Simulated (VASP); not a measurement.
Input:

```yaml
crystal:
  lattice:
    - [5.27373, 0.00000, 0.00000]
    - [0.00000, 5.27373, 0.00000]
    - [0.00000, 0.00000, 5.27373]
  atoms:
    - { symbol: K, position: [0.50000, 0.00000, 0.00000] }
    - { symbol: K, position: [0.00000, 0.50000, 0.00000] }
    - { symbol: K, position: [0.00000, 0.00000, 0.50000] }
    - { symbol: I, position: [0.50000, 0.50000, 0.50000] }
    - { symbol: O, position: [0.00000, 0.00000, 0.00000] }
```

Calculation: PBEsol GGA, VASP's PBE PAW potentials (set 64) (plane waves; VASP). Run with 520 eV cut-off, 8×8×8 Γ-centred mesh, Gaussian smearing of 0.010 eV, potentials K_sv I O.

Unless said otherwise, spin-orbit coupling is left out, though it shifts the bands of the heavy elements here.

Q: What does the run give for the energy per atom (σ→0), band gap (on the k-mesh) with the smallest direct gap where there is one?

A: 
| Property | Result |
|---|---|
| band gap (on the k-mesh) | 1.08 eV |
| smallest direct gap (on the k-mesh) | 1.08 eV |
| energy per atom (σ→0) | -3.332 eV/atom |

The structure comes from a computed database's K3IO entry (Pm-3m); how it stands against other phases isn't given here. It was relaxed first.
